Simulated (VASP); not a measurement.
# Al32N33 (a cell with a defect) in VASP: further runs, part 2 of 2

VASP 6.6.1.

### 3 Single point, PBEsol

The input, INCAR:

```
PREC = Accurate ; ENCUT = 520
EDIFF = 1E-6 ; ISMEAR = -1
SIGMA = 0.05 ; LREAL = Auto
LASPH = True ; NELM = 80
ALGO = Normal ; ISIF = 2
LWAVE = False ; LCHARG = False
GGA = PS ; NELECT = 264.0
ISYM = 0 ; NBANDS = 168
```

The input, KPOINTS:

```
Automatic mesh
0
Gamma
  1 1 1
  0.25 0.25 0.25
```

The input, POSCAR:

```
Al32N33
1.0
    8.7554440000      0.0000000000      0.0000000000
    0.0000000000      8.7554440000      0.0000000000
    0.0000000000      0.0000000000      8.7554440000
Al N
32 33
Direct
    0.9993880000      0.9999600000      0.9964210000
    0.0030000000      0.0035800000      0.4958840000
    0.9998840000      0.4988000000      0.0007000000
    0.9960250000      0.5001870000      0.4990710000
    0.4982260000      0.0004590000      0.0006840000
    0.4996050000      0.9966060000      0.4990640000
    0.4981320000      0.4987090000      0.9992920000
    0.4757110000      0.4763100000      0.4832180000
    0.2498070000      0.2503800000      0.9964240000
    0.2465930000      0.2471750000      0.4956380000
    0.2490520000      0.7514950000      0.0003190000
    0.2528710000      0.7503690000      0.4988510000
    0.7509210000      0.2496180000      0.0003410000
    0.7497840000      0.2534560000      0.4988580000
    0.7510840000      0.7516670000      0.9992360000
    0.7732820000      0.7738790000      0.4812640000
    0.2518240000      0.9978760000      0.2503550000
    0.2511930000      0.9979710000      0.7501970000
    0.2489110000      0.4964950000      0.2494080000
    0.2525770000      0.4992750000      0.7516280000
    0.7528860000      0.0015060000      0.2485130000
    0.7500800000      0.9958970000      0.7512070000
    0.7512910000      0.4984920000      0.2503780000
    0.7452400000      0.5039390000      0.7516870000
    0.9972970000      0.2524010000      0.2503680000
    0.9974070000      0.2517620000      0.7501980000
    0.0009270000      0.7534610000      0.2484970000
    0.9952920000      0.7506590000      0.7512050000
    0.4959180000      0.2494800000      0.2493960000
    0.4986920000      0.2531700000      0.7516380000
    0.4979010000      0.7518790000      0.2503840000
    0.5033700000      0.7458220000      0.7516480000
    0.1247100000      0.1252850000      0.1250650000
    0.1247010000      0.1252660000      0.6248910000
    0.1249400000      0.6249890000      0.1256350000
    0.1245200000      0.6252990000      0.6249650000
    0.6244120000      0.1255020000      0.1256360000
    0.6247100000      0.1251070000      0.6249680000
    0.6247150000      0.6253060000      0.1259390000
    0.5644370000      0.5649790000      0.6438900000
    0.3728560000      0.3734380000      0.1227170000
    0.3615040000      0.3620910000      0.6276230000
    0.3738870000      0.8759130000      0.1240790000
    0.3766650000      0.8731370000      0.6266250000
    0.8753370000      0.3744630000      0.1240930000
    0.8725600000      0.3772450000      0.6266400000
    0.8767720000      0.8773560000      0.1226740000
    0.8872090000      0.8878080000      0.6260890000
    0.3746180000      0.1222430000      0.3746750000
    0.3744990000      0.1240150000      0.8753030000
    0.3711000000      0.6258270000      0.3691000000
    0.3710850000      0.6263460000      0.8820840000
    0.8749140000      0.1280670000      0.3744420000
    0.8744660000      0.1259070000      0.8750590000
    0.8792860000      0.6250680000      0.3683000000
    0.8773750000      0.6235600000      0.8820080000
    0.1216670000      0.3751960000      0.3746800000
    0.1234390000      0.3750720000      0.8753080000
    0.1274830000      0.8754950000      0.3744350000
    0.1253260000      0.8750370000      0.8750460000
    0.6252340000      0.3716830000      0.3690920000
    0.6257670000      0.3716440000      0.8821230000
    0.6244830000      0.8798760000      0.3683000000
    0.6229830000      0.8779500000      0.8819810000
    0.6841170000      0.6847050000      0.6400710000
```

Potentials or basis: VASP PAW PBE potentials, release 64 (Al, N).

Run with:

```
$ cat potpaw_PBE.64/Al/POTCAR potpaw_PBE.64/N/POTCAR > POTCAR
$ mpirun -np 1 vasp_std > vasp.out
```

OUTCAR:

```text
PREC = Accurate
   ENCUT = 520
   EDIFF = 1E-6
   ISMEAR = -1
   LREAL = Auto
   LASPH = True
   NELM = 80
   ISIF = 2
   GGA = PS
   NELECT = 264.0
   ISYM = 0

 ion  position               nearest neighbor table
   1  0.999  1.000  0.996-  47 1.88  54 1.88  60 1.88  33 1.92  28 3.06  22 3.06  15 3.07  26 3.08
                            18 3.08  13 3.08  11 3.08  27 3.09  21 3.09   9 3.10  17 3.14  25 3.14
   2  0.003  0.004  0.496-  48 1.83  34 1.88  53 1.89  59 1.89  16 2.85  10 3.02  25 3.06  17 3.06
                            21 3.08  27 3.08  26 3.11  18 3.11  12 3.11  14 3.11  28 3.15  22 3.15
   3  1.000  0.499  0.001-  56 1.85  45 1.88  58 1.88  35 1.90  25 3.07  26 3.08  19 3.08  13 3.08
                            23 3.08   9 3.09  28 3.10  15 3.11  20 3.11  11 3.11  27 3.11  24 3.12
   4  0.996  0.500  0.499-  55 1.88  46 1.89  57 1.90  36 1.92  14 3.05  23 3.05  25 3.07  26 3.09
                            16 3.09  19 3.11  28 3.11  24 3.12  10 3.12  27 3.12  12 3.14  20 3.15
   5  0.498  0.000  0.001-  64 1.85  43 1.88  50 1.88  37 1.90  17 3.07  18 3.08  29 3.08  11 3.08
                            31 3.08   9 3.09  22 3.10  15 3.11  30 3.11  13 3.11  21 3.11  32 3.12
   6  0.500  0.997  0.499-  63 1.88  44 1.89  49 1.90  38 1.92  12 3.05  31 3.05  17 3.07  18 3.09
                            16 3.09  29 3.11  22 3.11  32 3.12  10 3.12  21 3.12  14 3.14  30 3.15
   7  0.498  0.499  0.999-  62 1.88  52 1.88  41 1.89  39 1.92  30 3.05  20 3.05  24 3.06  32 3.06
                             9 3.07  29 3.09  19 3.09  11 3.11  13 3.11  23 3.12  31 3.12  15 3.13
   8  0.476  0.476  0.483-  40 1.78  51 1.88  61 1.88  42 1.90  10 2.84  19 2.86  29 2.86  20 3.06
                            30 3.06  12 3.10  14 3.10  31 3.16  23 3.16  32 3.34  24 3.34
   9  0.250  0.250  0.996-  58 1.88  50 1.88  41 1.88  33 1.92  30 3.06  20 3.06   7 3.07   5 3.09
                             3 3.09  26 3.09  18 3.09  29 3.09  19 3.09   1 3.10  17 3.14  25 3.14
  10  0.247  0.247  0.496-  42 1.83  34 1.89  57 1.89  49 1.89   8 2.84   2 3.02  25 3.06  17 3.06
                            19 3.07  29 3.07   4 3.12   6 3.12  26 3.12  18 3.12  20 3.15  30 3.15
  11  0.249  0.751  0.000-  52 1.85  60 1.88  43 1.89  35 1.90  27 3.07  17 3.07  18 3.07   5 3.08
                             1 3.08  31 3.09  20 3.10   3 3.11   7 3.11  28 3.11  32 3.11  19 3.12
  12  0.253  0.750  0.499-  51 1.88  44 1.89  59 1.90  36 1.92   6 3.05  31 3.06  17 3.07  18 3.09
                             8 3.10  27 3.11   2 3.11  32 3.12  19 3.12  20 3.12   4 3.14  28 3.16
  13  0.751  0.250  0.000-  62 1.85  54 1.88  45 1.89  37 1.90  21 3.07  25 3.07  26 3.07   3 3.08
                             1 3.08  23 3.09  30 3.10   5 3.11   7 3.11  22 3.11  24 3.11  29 3.12
  14  0.750  0.253  0.499-  61 1.88  46 1.89  53 1.90  38 1.92   4 3.05  23 3.06  25 3.07  26 3.09
                             8 3.10  21 3.11   2 3.11  24 3.12  29 3.12  30 3.12   6 3.14  22 3.16
  15  0.751  0.752  0.999-  56 1.88  64 1.88  47 1.89  39 1.92  28 3.05  22 3.05  24 3.07  32 3.07
                             1 3.07  27 3.09  21 3.09   5 3.11   3 3.11  23 3.12  31 3.12   7 3.13
  16  0.773  0.774  0.481-  65 1.78  63 1.88  55 1.88  48 1.90   2 2.85  21 2.86  27 2.86  28 3.07
                            22 3.07   6 3.09   4 3.09  31 3.15  23 3.15  32 3.35  24 3.35
  17  0.252  0.998  0.250-  43 1.87  59 1.87  49 1.88  33 1.92  31 3.05   2 3.06  10 3.06  27 3.07
                            29 3.07  12 3.07   5 3.07  11 3.07   6 3.07   1 3.14   9 3.14  25 3.15
  18  0.251  0.998  0.750-  60 1.89  44 1.89  50 1.89  34 1.92  11 3.07   5 3.08   1 3.08   9 3.09
                            12 3.09   6 3.09   2 3.11  30 3.11  28 3.12  10 3.12  32 3.12  26 3.14
  19  0.249  0.496  0.249-  51 1.88  41 1.89  57 1.89  35 1.90   8 2.86  29 3.06  10 3.07  25 3.07
                             3 3.08   9 3.09   7 3.09   4 3.11  12 3.12  11 3.12  31 3.12  27 3.13
  20  0.253  0.499  0.752-  42 1.88  52 1.90  58 1.91  36 1.92  30 3.05   7 3.05   9 3.06   8 3.06
                            32 3.08  11 3.10   3 3.11  26 3.11  12 3.12  10 3.15  28 3.15   4 3.15
  21  0.753  0.002  0.249-  63 1.87  47 1.89  53 1.89  37 1.90  16 2.86  25 3.07  27 3.07  13 3.07
                             2 3.08   1 3.09  15 3.09  14 3.11   5 3.11   6 3.12  31 3.12  29 3.13
  22  0.750  0.996  0.751-  48 1.88  64 1.90  54 1.91  38 1.93  28 3.04  15 3.05   1 3.06  16 3.07
                            32 3.08   5 3.10   6 3.11  13 3.11  26 3.12   2 3.15  30 3.15  14 3.16
  23  0.751  0.498  0.250-  61 1.88  55 1.88  45 1.89  39 1.91  25 3.05   4 3.05  14 3.06   3 3.08
                            13 3.09   7 3.12  15 3.12  29 3.12  27 3.12  31 3.14  16 3.15   8 3.16
  24  0.745  0.504  0.752-  46 1.92  40 1.92  56 1.93  62 1.93  65 1.94  32 2.99   7 3.06  15 3.07
                            28 3.08  30 3.08  13 3.11  14 3.12   4 3.12   3 3.12  26 3.12   8 3.34
  25  0.997  0.252  0.250-  45 1.87  53 1.87  57 1.88  33 1.92  23 3.05   2 3.06  10 3.06  21 3.07
[... 259 lines left out ...]
   POTIM  = 0.5000    time-step for ionic-motion
   TEBEG  =    0.0;   TEEND  =   0.0 temperature during run
   PSTRESS=    0.0 pullay stress
   NELECT =     264.0000    total number of electrons
   NUPDOWN=      -1.0000    fix difference up-down
   EMIN   =  10.00;   EMAX   =-10.00  energy-range for DOS
   EFERMI =   0.00;   METHOD = LEGACY
   ISMEAR =    -1;   SIGMA  =   0.05  broadening in eV -4-tet -1-fermi 0-gaus
   EFERMI_NEDOS =   21; number of points for ismear=-14 and -15
   IALGO  =     38    algorithm
   IMIX   =      4    mixing-type and parameters
     AMIX     =   0.40;   BMIX     =  1.00
     AMIX_MAG =   1.60;   BMIX_MAG =  1.00
  volume/ion in A,a.u.               =      10.33        69.68
  Fermi-wavevector in a.u.,A,eV,Ry     =   1.199494  2.266714 19.575860  1.438785
  Thomas-Fermi vector in A             =   2.335355
   LORBIT       =      0    0 simple, 1 ext, 2 COOP (PROOUT), +10 PAW based schemes
   GGA     = PS    functional components
   LHFCALC =     F    Hartree Fock is set to
   AEXX    =    0.0000 exact exchange contribution
   IVDW    =     0    specifies the selected vdW correction
   LEPSILON=     F    determine dielectric tensor
   LRPA    =     F    only Hartree local field effects (RPA)
 non-spin polarized calculation
  energy-cutoff  :      520.00
  volume of cell :      671.17
 maximum number of plane-waves:     18052
 NGX is ok and might be reduce to    70
   NGX = 33   NGY = 33   NGZ = 33

 number of electron     263.9999965 magnetization

 Free energy of the ion-electron system (eV)
  ---------------------------------------------------
  ext. energy  EPLUGINS =         0.00000000
  ---------------------------------------------------
  free energy    TOTEN  =      -476.25295910 eV

  energy without entropy =     -476.22938388  energy(sigma->0) =     -476.24117149

 E-fermi :   9.7655     XC(G=0): -11.2303

 val. band max:        9.5861830060   @ k =  -0.2500   0.2500   0.2500
 cond. band min:       9.9332655379   @ k =  -0.2500  -0.2500   0.2500
 fundamental gap:      0.3470825319
 Fermi energy:         9.7654982614

 k-point     1 :       0.2500    0.2500    0.2500
  band No.  band energies     occupation
      1     -10.5816      2.00000
      2      -8.8670      2.00000
      3      -8.3547      2.00000
      4      -8.3482      2.00000
      5      -8.1999      2.00000
      6      -7.8625      2.00000
[... 577 lines left out ...]
    143      11.7081      0.00000
    144      11.9611      0.00000
 [bands above 144 left out]

------------------------ aborting loop because EDIFF is reached ----------------------------------------

  FORCE on cell =-STRESS in cart. coord.  units (eV):
  Direction    XX          YY          ZZ          XY          YZ          ZX
  --------------------------------------------------------------------------------------
  -------------------------------------------------------------------------------------
  Total       41.9236560     41.9234845     49.2810062      6.7996958     -0.7511070     -0.7424766
  in kB      100.0772140    100.0768048    117.6401651     16.2317574     -1.7929900     -1.7723882
  external PRESSURE =     105.9313946 kB  Pullay stress =       0.0000000 kB

 VOLUME and BASIS-vectors are now :
 -----------------------------------------------------------------------------
  energy-cutoff  :      520.00
  volume of cell :      671.17
      direct lattice vectors                 reciprocal lattice vectors
     8.755444000  0.000000000  0.000000000     0.114214653  0.000000000  0.000000000
     0.000000000  8.755444000  0.000000000     0.000000000  0.114214653  0.000000000
     0.000000000  0.000000000  8.755444000     0.000000000  0.000000000  0.114214653

 POSITION                                       TOTAL-FORCE (eV/Angst)
 -----------------------------------------------------------------------------------
      8.75009      8.75509      8.72411         0.042629      0.043869      0.004900
      0.02627      0.03134      4.34168         0.033421      0.033249     -0.052988
      8.75443      4.36722      0.00613         0.030877      0.006963      0.006487
      8.72064      4.37936      4.36959         0.015891      0.011267      0.003002
      4.36219      0.00402      0.00599         0.009505      0.028821      0.005742
      4.37426      8.72573      4.36953         0.011748      0.018929      0.005267
[... 57 lines left out ...]
      5.45449      7.68684      7.72214         0.018433     -0.010516     -0.030923
      5.98975      5.99490      5.60411         0.125637      0.122889      0.126832
 -----------------------------------------------------------------------------------
    total drift:                                0.000104      0.001968     -0.023718

  FREE ENERGIE OF THE ION-ELECTRON SYSTEM (eV)
  ---------------------------------------------------
  free  energy   TOTEN  =      -476.2529591013 eV

  energy  without entropy=     -476.2293838833  energy(sigma->0) =     -476.24117149
```

Run time: 32 min. Hardware: 1 thread of AMD EPYC 7R43 (Zen 3), shared host; peak memory 0.77 GiB.

Results:

* Free energy: -476.2530 eV
* Largest force: 0.242 eV/Å

Forces in eV/Å, atoms in the order of the input:
```
Al   0.043  0.044  0.005
Al   0.033  0.033 -0.053
Al   0.031  0.007  0.006
Al   0.016  0.011  0.003
Al   0.010  0.029  0.006
Al   0.012  0.019  0.005
Al   0.026  0.026  0.001
Al   0.029  0.025  0.001
Al  -0.010 -0.005  0.037
Al  -0.045 -0.045  0.002
Al   0.007 -0.012  0.043
Al   0.003 -0.001  0.043
Al  -0.013  0.006  0.043
Al   0.000  0.004  0.043
Al  -0.019 -0.018  0.049
Al  -0.005 -0.007 -0.008
Al  -0.015  0.068  0.025
Al   0.005  0.066  0.029
Al  -0.020  0.068  0.000
Al   0.003  0.061  0.035
Al  -0.002  0.061  0.030
Al  -0.017  0.065  0.022
Al   0.001  0.061  0.021
Al  -0.002  0.035  0.032
Al   0.068 -0.016  0.024
Al   0.065  0.005  0.029
Al   0.059 -0.003  0.034
Al   0.067 -0.015  0.022
Al   0.068 -0.020 -0.001
Al   0.063  0.001  0.033
Al   0.063  0.002  0.017
Al   0.037 -0.002  0.035
N   -0.013 -0.012 -0.017
N   -0.013 -0.012  0.020
N   -0.015  0.003 -0.017
N   -0.014 -0.014 -0.017
N    0.003 -0.014 -0.017
N   -0.014 -0.013 -0.017
N   -0.010 -0.010 -0.008
N   -0.136 -0.135 -0.147
N   -0.038 -0.037 -0.010
N    0.024  0.023 -0.033
N   -0.024 -0.024 -0.028
N   -0.018 -0.018 -0.018
N   -0.024 -0.023 -0.029
N   -0.018 -0.017 -0.018
N   -0.035 -0.035 -0.014
N   -0.020 -0.022  0.042
N   -0.030 -0.009 -0.030
N   -0.014 -0.028 -0.024
N   -0.016 -0.051 -0.004
N   -0.003  0.008 -0.016
N   -0.017 -0.026 -0.027
N   -0.020 -0.038 -0.028
N   -0.062 -0.020 -0.042
N   -0.012  0.018 -0.033
N   -0.010 -0.029 -0.030
N   -0.028 -0.013 -0.025
N   -0.026 -0.017 -0.028
N   -0.038 -0.020 -0.027
N   -0.051 -0.016 -0.004
N    0.008 -0.001 -0.019
N   -0.020 -0.063 -0.042
N    0.018 -0.011 -0.031
N    0.126  0.123  0.127
```

Caveat: the k points lie up to 0.72 Å⁻¹ apart; the cell carries a net charge on a neutralising background, which shifts energy and pressure; the cell is charged against a uniform background, so pressure and absolute levels hang on convention; the PAW data sets were made with another functional, which shifts forces and pressure a little.
